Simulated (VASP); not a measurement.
# Absorption of GaAs from time-dependent hybrids, part 2 of 3

Aim: the absorption of GaAs from time-dependent DFT with and without exact exchange. The cell is of the zinc-blende type, one of the forms listed for this formula. The start is a cell from a database of measured crystal structures.

VASP 6.6.1, plane waves and PAW; the level of theory is named at each step.

So far. Step 3 (Empty bands, functional LDA): WAVECAR now holds 32 bands for 18 electrons. Its independent-particle dielectric tensor has xx, yy, zz = 133.7, 133.7, 133.7 on this mesh, which isn't tested for convergence in mesh or bands and lacks local fields. A value this large is set by the few k points at the smallest gap, and it enters the screening of any GW step.

### Step 4. Casida equation on LDA

This step: time-dependent LDA, Casida form; plane waves and PAW (As, Ga_d) (VASP 6.6.1).

The Casida equation, in the Tamm-Dancoff approximation (ANTIRES = 0), couples the pairs by a local exchange-correlation kernel; a semilocal kernel is short-ranged. On this coarse mesh the spectra break into peaks of single stars of k points, and those at the smallest gap weigh too much.

File INCAR:

```
SYSTEM = GaAs
PREC = Accurate
ENCUT = 300
ISMEAR = 0
SIGMA = 0.01
LREAL = .FALSE.
GGA = CA
NBANDS = 32
ALGO = TDHF
NBANDSO = 4
NBANDSV = 4
OMEGAMAX = 25
NEDOS = 1000
CSHIFT = 0.1
PRECFOCK = Fast
LWAVE = .FALSE.
LCHARG = .FALSE.
ANTIRES = 0
LFXC = .TRUE.
LADDER = .FALSE.
```

File POSCAR:

```
GaAs
1.0
    0.0000000000      2.8268500000      2.8268500000
    2.8268500000      0.0000000000      2.8268500000
    2.8268500000      2.8268500000      0.0000000000
As Ga
1 1
Direct
    0.7500000000      0.7500000000      0.7500000000
    0.0000000000      0.0000000000      0.0000000000
```

File KPOINTS:

```
Automatic mesh
0
Gamma
6 6 6
0 0 0
```

PAW data sets: As and Ga_d (PBE family, release 64).

Started as:

```console
mpirun -np 8 vasp_std
```

The log of the run:

```text
[banner, memory and clock lines left out]
running    8 mpi-ranks, on    1 nodes
 distrk:  each k-point on    8 cores,    1 groups
 distr:  one band on    1 cores,    8 groups

 POSCAR found type information on POSCAR AsGa
 POSCAR found :  2 types and       2 ions
|                                                                             |
|           W    W    AA    RRRRR   N    N  II  N    N   GGGG   !!!           |
|           W    W   A  A   R    R  NN   N  II  NN   N  G    G  !!!           |
|           W    W  A    A  R    R  N N  N  II  N N  N  G       !!!           |
|           W WW W  AAAAAA  RRRRR   N  N N  II  N  N N  G  GGG   !            |
|           WW  WW  A    A  R   R   N   NN  II  N   NN  G    G                |
|           W    W  A    A  R    R  N    N  II  N    N   GGGG   !!!           |
|                                                                             |
|     For optimal performance we recommend to set                             |
|       NCORE = 2 up to number-of-cores-per-socket                            |
|     NCORE specifies how many cores store one orbital (NPAR=cpu/NCORE).      |
|     This setting can greatly improve the performance of VASP for DFT.       |
|     The default, NCORE=1 might be grossly inefficient on modern             |
|     multi-core architectures or massively parallel machines. Do your        |
|     Unfortunately you need to use the default for GW and RPA                |
|     calculations (for HF NCORE is supported but not extensively tested      |
|     yet).                                                                   |
|                                                                             |

|                                                                             |
|               ----> ADVICE to this user running VASP <----                  |
|                                                                             |
|     You enforced a specific xc type in the INCAR file but a different       |
|     [... a line on the potential file left out ...]
|     I HOPE YOU KNOW WHAT YOU ARE DOING!                                     |
|                                                                             |

|                                                                             |
|           W    W    AA    RRRRR   N    N  II  N    N   GGGG   !!!           |
|           W    W   A  A   R    R  NN   N  II  NN   N  G    G  !!!           |
|           W    W  A    A  R    R  N N  N  II  N N  N  G       !!!           |
|           W WW W  AAAAAA  RRRRR   N  N N  II  N  N N  G  GGG   !            |
|           WW  WW  A    A  R   R   N   NN  II  N   NN  G    G                |
|           W    W  A    A  R    R  N    N  II  N    N   GGGG   !!!           |
|                                                                             |
|     The default for ENCUTGWSOFT is different in this version of VASP.       |
|     please manually set ENCUTGWSOFT =200 in the INCAR file.                 |
|                                                                             |

 LDA part: xc-table for (Slater(with rela. corr.)+CA(PZ))
 , standard interpolation
 found WAVECAR, reading the header
 POSCAR, INCAR and KPOINTS ok, starting setup
 FFT: planning ... GRIDC
 FFT: planning ... GRID_SOFT
 FFT: planning ... GRID
 reading WAVECAR
 the WAVECAR file was read successfully
 initial charge from wavefunction
 available memory per node:     52.12 GB, setting MAXMEM to     53367

 The Fermi energy was updated, please check that it is located mid-gap
 values below the HOMO (VB) or above the LUMO (CB) will cause erroneous energies
 E-fermi :   3.8201

 the WAVEDER file was read successfully
 responsefunction array rank=     304
 LDA part: xc-table for (Slater(with rela. corr.)+CA(PZ))
 , standard interpolation

 min. memory requirement per mpi rank     73.1 MB, per node    585.0 MB

 Doing            0  frequencies on each core in blocks of            0
 parallelization over k-points
 Using distributed matrix
 Using distributed eigensolver
 allocating two-electron 4 orbital integral table    4    4    4    4
 BSE setting up matrix
 available memory per node:     52.20 GB, setting MAXMEM to     53448
 Calculate matrix elements of the BSE Hamiltonian:
 Workload is divided into blocks of two-electron 4 orbital integrals computed in
  parallel.
 Each block/integral has dimensions  of (   4,   4,   4,   4) orbitals
 Total number of blocks/integrals:                23436
 Number of spins:                                     1
 Number of kpoints:                                 216
 Spin channel:                                        1
  Number of blocks of unoccupied bands:               1
  Number of blocks of occupied bands:                 1
 Number of rows/columns of blocks:                  216

                                                        Time (sec)
               Integrals                 Ranks       Real         CPU
  [         1 -       1728/     23436]     8         0.52        0.00
  [      1729 -       3456/     23436]     8         1.11        0.00
  [      3457 -       5184/     23436]     8         1.74        0.00
  [      5185 -       6912/     23436]     8         2.25        0.00
  [      6913 -       8640/     23436]     8         2.81        0.00
  [      8641 -      10368/     23436]     8         3.31        0.00
  [     10369 -      12096/     23436]     8         3.75        0.00
  [     12097 -      13824/     23436]     8         4.22        0.00
  [     13825 -      15552/     23436]     8         4.63        0.00
  [     15553 -      17280/     23436]     8         5.04        0.00
  [     17281 -      19008/     23436]     8         5.43        0.00
  [     19009 -      20736/     23436]     8         5.75        0.00
  [     20737 -      22464/     23436]     8         6.06        0.00
  [     22465 -      23328/     23436]     8         6.23        0.00
  [     23329 -      23436/     23436]     8         6.27        0.00

 BSE redistributing all elements
 BSE diagonalizing matrix PDSYEVX_ZHEEVX_DESC
 BSE calculating oscillator strength
```

Wall time 11 s (8 MPI ranks of Intel Xeon 6975P-C (Granite Rapids), shared host); peak memory 2 GiB.

OUTCAR, selected parts (step 4):

```text
The static configuration has the point symmetry T_d .

 Found     16 irreducible k-points:

   k-points           NKPTS =     16   k-points in BZ     NKDIM =    216   number of bands    NBANDS=     32

   NELECT =      18.0000    total number of electrons

 E-fermi :   3.8201

[... 7 parts as in an earlier step ...]
```

This step gave:

* lowest excitation: 0.3382 eV

The imaginary dielectric function, xx has structure finer than the step of the table below, so its rows give means over 0.5 eV, whole bins alone (the curve runs from 0 to 25 eV). Peaks (eV: height): 0.38: 184, 2.00: 70.2, 4.13: 43.4.

From 4 filled and 4 empty bands alone, without any pair above OMEGAMAX = 25 eV, so strength is missing wherever others contribute; lines are broadened by CSHIFT, which also makes the tail under the first line. Imaginary dielectric function, xx against photon energy; means over each step:

```tsv
photon energy (eV)	imaginary dielectric function, xx
0.5	83.3
1.0	5.33
1.5	6.59
2.0	41.7
2.5	5.61
3.0	9.46
3.5	18.9
4.0	34.6
4.5	11.0
5.0	5.03
5.5	7.51
6.0	7.51
6.5	7.01
7.0	5.46
7.5	5.01
8.0	3.13
8.5	2.45
9.0	0.745
9.5	0.791
10.0	1.79
10.5	1.11
11.0	1.11
11.5	0.523
12.0	0.228
12.5	0.274
13.0	0.237
13.5	0.268
14.0	0.340
14.5	0.320
15.0	0.151
15.5	0.152
16.0	0.0766
16.5	0.191
17.0	0.136
17.5	0.103
18.0	0.122
18.5	0.0588
19.0	0.0868
19.5	0.0241
20.0	0.0125
```

The lowest excitation lies at 0.338 eV, +4 meV against the direct gap of these orbitals. Peak heights aren't converged with the mesh, least of all at the onset.

### Step 5. Random-phase approximation on LDA

This step: RPA spectrum on LDA; plane waves and PAW (As, Ga_d) (VASP 6.6.1).

With the exchange-correlation kernel off, only the local fields remain: the random-phase approximation.

INCAR, as its differences from that of step 4:

```diff
@@ -18,3 +18,3 @@
 ANTIRES = 0
-LFXC = .TRUE.
+LFXC = .FALSE.
 LADDER = .FALSE.
```

POSCAR is that of step 4.

KPOINTS is that of step 4.

Started as:

```console
mpirun -np 8 vasp_std
```

The log of the run:

```text
[banner, memory and clock lines left out]
 LDA part: xc-table for (Slater(with rela. corr.)+CA(PZ))
 , standard interpolation
 found WAVECAR, reading the header
 POSCAR, INCAR and KPOINTS ok, starting setup
 FFT: planning ... GRIDC
 FFT: planning ... GRID_SOFT
 FFT: planning ... GRID
 reading WAVECAR
 the WAVECAR file was read successfully
 initial charge from wavefunction
 available memory per node:     56.30 GB, setting MAXMEM to     57655

 Doing            0  frequencies on each core in blocks of            0
 parallelization over k-points
 Using distributed matrix
 Using distributed eigensolver
 allocating two-electron 4 orbital integral table    4    4    4    4
 BSE setting up matrix
 available memory per node:     56.27 GB, setting MAXMEM to     57618
 Calculate matrix elements of the BSE Hamiltonian:
 Workload is divided into blocks of two-electron 4 orbital integrals computed in
  parallel.
 Each block/integral has dimensions  of (   4,   4,   4,   4) orbitals
 Total number of blocks/integrals:                23436
 Number of spins:                                     1
 Number of kpoints:                                 216
 Spin channel:                                        1
  Number of blocks of unoccupied bands:               1
  Number of blocks of occupied bands:                 1
 Number of rows/columns of blocks:                  216

                                                        Time (sec)
               Integrals                 Ranks       Real         CPU
  [         1 -       1728/     23436]     8         0.28        0.00
  [      1729 -       3456/     23436]     8         0.57        0.00
  [      3457 -       5184/     23436]     8         0.86        0.00
  [      5185 -       6912/     23436]     8         1.16        0.00
  [      6913 -       8640/     23436]     8         1.48        0.00
  [      8641 -      10368/     23436]     8         1.77        0.00
  [     10369 -      12096/     23436]     8         2.18        0.00
  [     12097 -      13824/     23436]     8         2.49        0.00
  [     13825 -      15552/     23436]     8         2.80        0.00
  [     15553 -      17280/     23436]     8         3.16        0.00
  [     17281 -      19008/     23436]     8         3.42        0.00
  [     19009 -      20736/     23436]     8         3.81        0.00
  [     20737 -      22464/     23436]     8         4.23        0.00
  [     22465 -      23328/     23436]     8         4.42        0.00
  [     23329 -      23436/     23436]     8         4.47        0.00

[... 8 parts as in an earlier step ...]
```

Run time: 9.4 s. Hardware: 8 MPI ranks; peak memory 2 GiB.

From OUTCAR (step 5):

```text
   NELECT =      18.0000    total number of electrons

 E-fermi :   3.8201

[... 8 parts as in an earlier step ...]

[... 2 further parts left out ...]
```

This step gave:

```
lowest excitation : 0.34 eV
```

The imaginary dielectric function, xx has structure finer than the step of the table below, so its rows give means over 1 eV, whole bins alone (the curve runs from 0 to 25 eV). Peaks (eV: height): 0.4: 185, 2.0: 68.6, 4.1: 46.4.

From 4 filled and 4 empty bands alone, without any pair above OMEGAMAX = 25 eV, so strength is missing wherever others contribute; lines are broadened by CSHIFT, which also makes the tail under the first line. The imaginary dielectric function, xx by photon energy; means over each step:

```tsv
photon energy (eV)	imaginary dielectric function, xx
1	10.1
2	24.3
3	7.99
4	26.2
5	6.35
6	7.36
7	6.63
8	4.46
9	1.19
10	1.65
11	1.33
12	0.431
13	0.330
14	0.398
15	0.256
16	0.123
17	0.199
18	0.164
19	0.122
20	0.0204
21	0.00999
```

The lowest excitation lies at 0.340 eV, +6 meV against the direct gap of these orbitals. Peak heights aren't converged with the mesh, least of all at the onset.

### Step 6. Orbitals for ground state at HSE06

This step: LDA; plane waves and PAW (As, Ga_d) (VASP 6.6.1).

A hybrid converges faster from good orbitals, so a cheap LDA run writes WAVECAR first.

File INCAR:

```
SYSTEM = GaAs
PREC = Accurate
ENCUT = 300
EDIFF = 1E-05
NELM = 100
ISMEAR = 0
SIGMA = 0.01
LREAL = .FALSE.
ALGO = Normal
GGA = CA
NBANDS = 15
LORBIT = 11
LWAVE = .TRUE.
LCHARG = .FALSE.
KPAR = 8
```

POSCAR is that of step 5.

KPOINTS is that of step 5.

Started as:

```console
mpirun -np 8 vasp_std
```

The log of the run:

```text
[banner, memory and clock lines left out]
running    8 mpi-ranks, on    1 nodes
 distrk:  each k-point on    1 cores,    8 groups
 distr:  one band on    1 cores,    1 groups

 POSCAR found type information on POSCAR AsGa
 POSCAR found :  2 types and       2 ions
 [... a notice as in an earlier step ...]

 [... a notice as in an earlier step ...]

 LDA part: xc-table for (Slater(with rela. corr.)+CA(PZ))
 , standard interpolation
 POSCAR, INCAR and KPOINTS ok, starting setup
 FFT: planning ... GRIDC
 FFT: planning ... GRID_SOFT
 FFT: planning ... GRID
 WAVECAR not read
 entering main loop
       N       E                     dE             d eps       ncg     rms          rms(c)
[... 9 cycles as in an earlier step ...]
DAV:  10    -0.965562451057E+01   -0.91130E-05   -0.43334E-05   606   0.660E-02
   1 F= -.96556245E+01 E0= -.96556245E+01  d E =-.331609E-42
 writing wavefunctions
```

Run time: 1.4 s. Hardware: 8 MPI ranks; peak memory 0.91 GiB; 5 s of CPU time.

Parts of OUTCAR (step 6):

```text
   NELECT =      18.0000    total number of electrons

 E-fermi :   3.7456

 k-point     1 :       0.0000    0.0000    0.0000
  band No.  band energies     occupation
    ...
      5     -11.0979      2.00000
      6      -9.1219      2.00000
      7       3.6516      2.00000
      8       3.6516      2.00000
      9       3.6516      2.00000
     10       3.9860      0.00000
     11       7.3110      0.00000
     12       7.3110      0.00000
     13       7.3110      0.00000
     14      10.9814      0.00000
    ...

  Total       -0.3858780     -0.3858780     -0.3858780     -0.0000000      0.0000000     -0.0000000
  in kB      -13.6842917    -13.6842917    -13.6842917     -0.0000000      0.0000000     -0.0000000
  external PRESSURE =     -13.6842917 kB  Pullay stress =       0.0000000 kB

 POSITION                                       TOTAL-FORCE (eV/Angst)
 -----------------------------------------------------------------------------------
      4.24027      4.24027      4.24027        -0.000000     -0.000000     -0.000000
      0.00000      0.00000      0.00000         0.000000      0.000000      0.000000
 -----------------------------------------------------------------------------------
    total drift:                               -0.000003     -0.000003     -0.000002

  FREE ENERGIE OF THE ION-ELECTRON SYSTEM (eV)
  ---------------------------------------------------
  free  energy   TOTEN  =        -9.6556245106 eV

  energy  without entropy=       -9.6556245106  energy(sigma->0) =       -9.65562451

[... 8 parts as in an earlier step ...]

[... 9 further parts left out ...]
```

Numbers from this step:

```yaml
fermi_energy: 3.746 eV
pressure: -1.368 GPa
gap_on_the_k_mesh: 0.3344 eV
least_direct_gap_on_the_k_mesh: 0.3344 eV
```

The run ends at a pressure of -1.37 GPa.

### Step 7. Ground state at HSE06

This step: HSE06; plane waves and PAW (As, Ga_d) (VASP 6.6.1).

The orbitals come from a self-consistent HSE06 run. EDIFF is tight for accurate orbitals, and a narrow smearing avoids fractional occupations.

File INCAR:

```
SYSTEM = GaAs
PREC = Accurate
ENCUT = 300
EDIFF = 1E-08
NELM = 100
ISMEAR = 0
SIGMA = 0.01
LREAL = .FALSE.
ALGO = Normal
LHFCALC = .TRUE.
AEXX = 0.25
GGA = PE
HFSCREEN = 0.2
LASPH = .TRUE.
NBANDS = 15
PRECFOCK = Fast
LORBIT = 11
LWAVE = .TRUE.
LCHARG = .FALSE.
KPAR = 8
```

POSCAR is that of step 6.

KPOINTS is that of step 6.

The run starts from files that an earlier step left in the folder.

Started as:

```console
mpirun -np 8 vasp_std
```

The log of the run:

```text
[banner, memory and clock lines left out]
running    8 mpi-ranks, on    1 nodes
 distrk:  each k-point on    1 cores,    8 groups
 distr:  one band on    1 cores,    1 groups

 POSCAR found type information on POSCAR AsGa
 POSCAR found :  2 types and       2 ions
 [... a notice as in an earlier step ...]

 LDA part: xc-table for (Slater+PW92), standard interpolation
 found WAVECAR, reading the header
 POSCAR, INCAR and KPOINTS ok, starting setup
 FFT: planning ... GRIDC
 FFT: planning ... GRID_SOFT
 FFT: planning ... GRID
 reading WAVECAR
 the WAVECAR file was read successfully
 initial charge from wavefunction
 entering main loop
       N       E                     dE             d eps       ncg     rms          rms(c)
DAV:   1    -0.988391126900E+01   -0.98839E+01   -0.12922E+00   697   0.210E+01    0.228E+00
DAV:   2    -0.987667727736E+01    0.72340E-02   -0.72933E-02   628   0.411E+00    0.162E+00
DAV:   3    -0.987247556141E+01    0.42017E-02   -0.98368E-03   655   0.168E+00    0.949E-01
DAV:   4    -0.987151845845E+01    0.95710E-03   -0.15488E-03   614   0.430E-01    0.528E-01
DAV:   5    -0.987126689139E+01    0.25157E-03   -0.27366E-04   543   0.131E-01    0.300E-01
DAV:   6    -0.987119974609E+01    0.67145E-04   -0.53974E-05   613   0.613E-02    0.168E-01
DAV:   7    -0.987117701061E+01    0.22735E-04   -0.10854E-05   550   0.293E-02    0.924E-02
DAV:   8    -0.987116941123E+01    0.75994E-05   -0.34081E-06   606   0.144E-02    0.498E-02
DAV:   9    -0.987116704502E+01    0.23662E-05   -0.12894E-06   578   0.746E-03    0.264E-02
DAV:  10    -0.987116646774E+01    0.57728E-06   -0.46505E-07   613   0.433E-03    0.138E-02
DAV:  11    -0.987116629157E+01    0.17617E-06   -0.17038E-07   585   0.263E-03    0.714E-03
DAV:  12    -0.987116633349E+01   -0.41915E-07   -0.66342E-08   606   0.165E-03    0.363E-03
DAV:  13    -0.987116641083E+01   -0.77343E-07   -0.26638E-08   585   0.104E-03    0.184E-03
DAV:  14    -0.987116647579E+01   -0.64965E-07   -0.10922E-08   527   0.667E-04    0.939E-04
DAV:  15    -0.987116652155E+01   -0.45756E-07   -0.48741E-09   436   0.467E-04    0.502E-04
DAV:  16    -0.987116654476E+01   -0.23209E-07   -0.23731E-09   408   0.337E-04    0.294E-04
DAV:  17    -0.987116655703E+01   -0.12268E-07   -0.12405E-09   303   0.255E-04    0.194E-04
DAV:  18    -0.987116656378E+01   -0.67507E-08   -0.63680E-10   296   0.191E-04
   1 F= -.98711666E+01 E0= -.98711666E+01  d E =-.433304E-21
 writing wavefunctions
```

Wall time 76 s (8 MPI ranks); peak memory 1.7 GiB.

OUTCAR, selected parts (step 7):

```text
   k-points           NKPTS =     16   k-points in BZ     NKDIM =    216   number of bands    NBANDS=     15

   NELECT =      18.0000    total number of electrons

  exchange ACFDT corr.  =         0.00000000  see jH, gK, PRB 81, 115126

 E-fermi :   3.5624

 k-point     1 :       0.0000    0.0000    0.0000
  band No.  band energies     occupation
    ...
      5     -13.7801      2.00000
      6     -10.4713      2.00000
      7       3.4994      2.00000
      8       3.4994      2.00000
      9       3.4994      2.00000
     10       4.9305      0.00000
     11       8.0584      0.00000
     12       8.0584      0.00000
     13       8.0584      0.00000
     14      12.0929      0.00000
    ...

 POSITION                                       TOTAL-FORCE (eV/Angst)
 -----------------------------------------------------------------------------------
      4.24027      4.24027      4.24027         0.000000      0.000000      0.000000
      0.00000      0.00000      0.00000        -0.000000     -0.000000     -0.000000
 -----------------------------------------------------------------------------------
    total drift:                               -0.000010     -0.000005     -0.000006

  FREE ENERGIE OF THE ION-ELECTRON SYSTEM (eV)
  ---------------------------------------------------
  free  energy   TOTEN  =        -9.8711665638 eV

  energy  without entropy=       -9.8711665638  energy(sigma->0) =       -9.87116656

[... 7 parts as in an earlier step ...]

[... 9 further parts left out ...]
```

The PAW data sets were made with PBE, which is usual practice but a small mismatch for other functionals.

Numbers from this step:

```
free energy (TOTEN)            : -9.871 eV
Fermi energy                   : 3.562 eV
gap on the k-mesh              : 1.431 eV
least direct gap on the k-mesh : 1.431 eV
```

[end of part 2 of 3]

[Lines on the potential files, build, host, timing and source positions are cut from VASP's logs without a mark.]

[Logs are printed without paths, hosts, clocks, repeated set-up lines and the standing remarks that a program may print on its own settings, such as how far it seeks lower states.]

[Hosts, paths, dates, database ids (printed as entryN), source tags and the programs' standing remarks are cut or masked in the printed files.]

[Pressures printed for these runs are not shown converged in the cutoff: they can be off by several GPa and have the wrong sign.]

[In band tables of VASP the shares of atoms and orbitals are scaled to a sum of 1 inside the atoms' spheres.]
